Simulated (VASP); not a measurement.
# ThSb (F-43m) in VASP: a series of runs

The runs below take ThSb through single point, with PBE.

Program: VASP 6.6.1. These are calculated values, not measurements. Logs are shortened: lines on timing, memory, paths and dates and some standing lists are left out, and cuts for length are marked.

## (1) The cell of the first run

Symmetry: F-43m, No. 216, cubic system. The conventional cell has a = 7.081 Å, b = 7.081 Å, c = 7.081 Å, α = 90.00°, β = 90.00°, γ = 90.00°. Th (site symmetry -43m) has 4 Sb at 3.07 Å within 4.0 Å. Within 4.0 Å of Sb (site symmetry -43m) lie 4 Th at 3.07 Å.

## (2) Single point, PBE (44.39 Å³/atom)

Input file INCAR:

```
SYSTEM = ThSb
PREC = Accurate ; ENCUT = 500
EDIFF = 1E-6 ; ISMEAR = 0
SIGMA = 0.05 ; LREAL = .FALSE.
LASPH = .TRUE. ; NELM = 200
ALGO = Normal ; ISIF = 2
LWAVE = .FALSE. ; LCHARG = .FALSE.
GGA = PE ; NBANDS = 16
GGA_COMPAT = .FALSE. ; LMAXMIX = 6
```

Input file KPOINTS:

```
Automatic mesh
0
G
  6 6 6
  0 0 0
```

Input file POSCAR:

```
ThSb
1.0
    0.0000000000      3.5406671327      3.5406671327
    3.5406671327      0.0000000000      3.5406671327
    3.5406671327      3.5406671327      0.0000000000
Th Sb
1 1
Direct
    0.0000000000      0.0000000000      0.0000000000
    0.2500000000      0.2500000000      0.2500000000
```

Potentials or basis: VASP PAW PBE potentials, release 64 (Th, Sb).

Started as:

```bash
> cat potpaw_PBE.64/Th/POTCAR potpaw_PBE.64/Sb/POTCAR > POTCAR
> mpirun -np 1 vasp_std > vasp.out
```

OUTCAR:

```text
SYSTEM = ThSb
   PREC = Accurate
   ENCUT = 500
   EDIFF = 1E-6
   ISMEAR = 0
   LREAL = .FALSE.
   LASPH = .TRUE.
   NELM = 200
   ISIF = 2
   GGA = PE

 ion  position               nearest neighbor table
   1  0.000  0.000  0.000-   2 3.07   2 3.07   2 3.07   2 3.07
   2  0.250  0.250  0.250-   1 3.07   1 3.07   1 3.07   1 3.07

  LATTYP: Found a face centered cubic cell.
 ALAT       =     7.0813342654

  Lattice vectors:

 A1 = (   0.0000000000,   3.5406671327,   3.5406671327)
 A2 = (   3.5406671327,   0.0000000000,   3.5406671327)
 A3 = (   3.5406671327,   3.5406671327,   0.0000000000)

Analysis of symmetry for initial positions (statically):
=====================================================================
 Subroutine PRICEL returns:
 Original cell was already a primitive cell.

 Routine SETGRP: Setting up the symmetry group for a
 face centered cubic supercell.

 Subroutine GETGRP returns: Found 24 space group operations
 (whereof 24 operations were pure point group operations)
 out of a pool of 48 trial point group operations.

The static configuration has the point symmetry T_d .

Analysis of symmetry for dynamics (positions and initial velocities):
=====================================================================
 Subroutine PRICEL returns:
 Original cell was already a primitive cell.

 Routine SETGRP: Setting up the symmetry group for a
 face centered cubic supercell.

 Subroutine GETGRP returns: Found 24 space group operations
 (whereof 24 operations were pure point group operations)
 out of a pool of 48 trial point group operations.

The dynamic configuration has the point symmetry T_d .

 Subroutine INISYM returns: Found 24 space group operations
 (whereof 24 operations are pure point group operations),
 and found     1 'primitive' translations

----------------------------------------------------------------------------------------

                                     Primitive cell

  volume of cell :      88.7739

  direct lattice vectors                    reciprocal lattice vectors
     0.000000000  3.540667133  3.540667133    -0.141216325  0.141216325  0.141216325
     3.540667133  0.000000000  3.540667133     0.141216325 -0.141216325  0.141216325
     3.540667133  3.540667133  0.000000000     0.141216325  0.141216325 -0.141216325

  length of vectors
[... 71 lines left out ...]
   ENCUT  =  500.0 eV  36.75 Ry    6.06 a.u.   9.13  9.13  9.13*2*pi/ulx,y,z
   NELM   =    200;   NELMIN=  2; NELMDL= -5     # of ELM steps
   EDIFF  = 0.1E-05   stopping-criterion for ELM
   LREAL  =      F    real-space projection
   EDIFFG = 0.1E-04   stopping-criterion for IOM
   NSW    =      0    number of steps for IOM
   IBRION =     -1    ionic relax: 0-MD 1-quasi-New 2-CG
   NFREE  =      0    steps in history (QN), initial steepest desc. (CG)
   ISIF   =      2    stress and relaxation
   ISYM   =      2    0-nonsym 1-usesym 2-fastsym
   POTIM  = 0.5000    time-step for ionic-motion
   TEBEG  =    0.0;   TEEND  =   0.0 temperature during run
   PSTRESS=    0.0 pullay stress
   NELECT =      17.0000    total number of electrons
   NUPDOWN=      -1.0000    fix difference up-down
   EMIN   =  10.00;   EMAX   =-10.00  energy-range for DOS
   EFERMI =   0.00;   METHOD = LEGACY
   ISMEAR =     0;   SIGMA  =   0.05  broadening in eV -4-tet -1-fermi 0-gaus
   EFERMI_NEDOS =   21; number of points for ismear=-14 and -15
   IALGO  =     38    algorithm
   IMIX   =      4    mixing-type and parameters
     AMIX     =   0.40;   BMIX     =  1.00
     AMIX_MAG =   1.60;   BMIX_MAG =  1.00
  volume/ion in A,a.u.               =      44.39       299.54
  Fermi-wavevector in a.u.,A,eV,Ry     =   0.943618  1.783179 12.114821  0.890414
  Thomas-Fermi vector in A             =   2.071342
   LORBIT       =      0    0 simple, 1 ext, 2 COOP (PROOUT), +10 PAW based schemes
   GGA     = PE    functional components
   LHFCALC =     F    Hartree Fock is set to
   AEXX    =    0.0000 exact exchange contribution
   IVDW    =     0    specifies the selected vdW correction
   LEPSILON=     F    determine dielectric tensor
   LRPA    =     F    only Hartree local field effects (RPA)
 non-spin polarized calculation
 Gauss-broadening in eV      SIGMA  =   0.05
  energy-cutoff  :      500.00
  volume of cell :       88.77
 maximum number of plane-waves:      2285
 NGX is ok and might be reduce to    40
   NGX = 19   NGY = 19   NGZ = 19

 number of electron      16.9999999 magnetization

 Free energy of the ion-electron system (eV)
  ---------------------------------------------------
  ext. energy  EPLUGINS =         0.00000000
  ---------------------------------------------------
  free energy    TOTEN  =       -11.70566744 eV

  energy without entropy =      -11.70194152  energy(sigma->0) =      -11.70380448

 E-fermi :   4.6272     XC(G=0):  -8.4950

 val. band max:        4.5847607820   @ k =   0.5000   0.3333   0.1667
 cond. band min:       4.6571840671   @ k =   0.3333   0.1667   0.0000
 fundamental gap:      0.0724232852
 Fermi energy:         4.6271740831

 k-point     1 :       0.0000    0.0000    0.0000
  band No.  band energies     occupation
      1     -36.3337      2.00000
      2     -14.1254      2.00000
      3     -14.1254      2.00000
      4     -14.1254      2.00000
      5      -5.1156      2.00000
      6       1.8114      2.00000
[... 281 lines left out ...]
      3     -14.1946      2.00000
      4     -14.1797      2.00000
      5      -4.2153      2.00000
      6       1.2507      2.00000
[... 8 lines left out ...]
     15       5.8746      0.00000
     16       5.9006      0.00000

------------------------ aborting loop because EDIFF is reached ----------------------------------------

  FORCE on cell =-STRESS in cart. coord.  units (eV):
  Direction    XX          YY          ZZ          XY          YZ          ZX
  --------------------------------------------------------------------------------------
  -------------------------------------------------------------------------------------
  Total        0.0115707      0.0115707      0.0115707      0.0000000     -0.0000000      0.0000000
  in kB        0.2088266      0.2088266      0.2088266      0.0000000     -0.0000000      0.0000000
  external PRESSURE =       0.2088266 kB  Pullay stress =       0.0000000 kB

 VOLUME and BASIS-vectors are now :
 -----------------------------------------------------------------------------
  energy-cutoff  :      500.00
  volume of cell :       88.77
      direct lattice vectors                 reciprocal lattice vectors
     0.000000000  3.540667133  3.540667133    -0.141216325  0.141216325  0.141216325
     3.540667133  0.000000000  3.540667133     0.141216325 -0.141216325  0.141216325
     3.540667133  3.540667133  0.000000000     0.141216325  0.141216325 -0.141216325

 POSITION                                       TOTAL-FORCE (eV/Angst)
 -----------------------------------------------------------------------------------
      0.00000      0.00000      0.00000        -0.000000     -0.000000     -0.000000
      1.77033      1.77033      1.77033         0.000000      0.000000      0.000000
 -----------------------------------------------------------------------------------
    total drift:                                0.000000      0.000000      0.000000

  FREE ENERGIE OF THE ION-ELECTRON SYSTEM (eV)
  ---------------------------------------------------
  free  energy   TOTEN  =       -11.7056674435 eV

  energy  without entropy=      -11.7019415204  energy(sigma->0) =      -11.70380448
```

OSZICAR:

```text
N       E                     dE             d eps       ncg     rms          rms(c)
DAV:   1     0.130483719692E+03    0.13048E+03   -0.59994E+03   512   0.850E+02
DAV:   2     0.118174767623E+00   -0.13037E+03   -0.12591E+03   648   0.185E+02
DAV:   3    -0.123939050128E+02   -0.12512E+02   -0.12285E+02   760   0.665E+01
DAV:   4    -0.131004333628E+02   -0.70653E+00   -0.70566E+00   904   0.148E+01
DAV:   5    -0.131032435280E+02   -0.28102E-02   -0.28092E-02   728   0.104E+00    0.250E+01
DAV:   6    -0.117903104906E+02    0.13129E+01   -0.37042E+00   768   0.837E+00    0.185E+01
DAV:   7    -0.118023372406E+02   -0.12027E-01   -0.31089E+00   848   0.804E+00    0.626E+00
DAV:   8    -0.118141923696E+02   -0.11855E-01   -0.28294E+00   824   0.806E+00    0.190E+00
DAV:   9    -0.117048995798E+02    0.10929E+00   -0.54728E-01   760   0.369E+00    0.207E-01
DAV:  10    -0.117055844465E+02   -0.68487E-03   -0.14345E-02   808   0.672E-01    0.388E-01
DAV:  11    -0.117057872970E+02   -0.20285E-03   -0.11608E-03   720   0.160E-01    0.249E-01
DAV:  12    -0.117056703645E+02    0.11693E-03   -0.36838E-04   784   0.118E-01    0.866E-02
DAV:  13    -0.117056698339E+02    0.53054E-06   -0.33710E-05   864   0.303E-02    0.162E-02
DAV:  14    -0.117056677699E+02    0.20640E-05   -0.31142E-05   808   0.255E-02    0.541E-03
DAV:  15    -0.117056674435E+02    0.32643E-06   -0.29121E-06   672   0.105E-02
   1 F= -.11705667E+02 E0= -.11703804E+02  d E =-.372592E-02
```

Run time: 15 s. Hardware: 1 thread of Intel Xeon 6975P-C (Granite Rapids), shared host; peak memory 0.25 GiB.

What came out:

* Free energy: -11.7057 eV
* Pressure: 0.0 GPa
* Band gap on the k mesh: zero (an odd number of electrons rules out a gap without spin polarisation)

Caveat: spin-orbit coupling is left out, which moves the levels of the heavy elements.

## (3) Single point, PBE (45.82 Å³/atom)

This run uses another cell than the first one, of 45.82 Å³/atom.

INCAR is that of step 2.

KPOINTS is that of step 2.

Input file POSCAR:

```
ThSb
1.0
    0.0000000000      3.5784448251      3.5784448251
    3.5784448251      0.0000000000      3.5784448251
    3.5784448251      3.5784448251      0.0000000000
Th Sb
1 1
Direct
    0.0000000000      0.0000000000      0.0000000000
    0.2500000000      0.2500000000      0.2500000000
```

Potentials or basis: VASP PAW PBE potentials, release 64 (Th, Sb).

Started as:

```bash
> cat potpaw_PBE.64/Th/POTCAR potpaw_PBE.64/Sb/POTCAR > POTCAR
> mpirun -np 1 vasp_std > vasp.out
```

Wall time 15 s (1 thread of Intel Xeon 6975P-C (Granite Rapids), shared host); peak memory 0.25 GiB.

Results (log left out):

- Free energy: -11.6933 eV
- Pressure: -1.4 GPa
- Band gap on the k mesh: zero (an odd number of electrons rules out a gap without spin polarisation)

Levels at points of the mesh, in eV from the Fermi level:
```
           k point  band 6  band 7  band 8  band 9  band 10  band 11
(0.00, 0.00, 0.00)   -2.76   -2.76   -2.76   -0.31     0.81     0.81
(0.50, 0.00, 0.00)   -3.02   -2.40   -2.40    0.40     0.53     0.60
(0.50, 0.50, 0.00)   -3.68   -1.66   -1.66   -0.32     0.44     0.72
```

Caveat: spin-orbit coupling is left out, which moves the levels of the heavy elements.
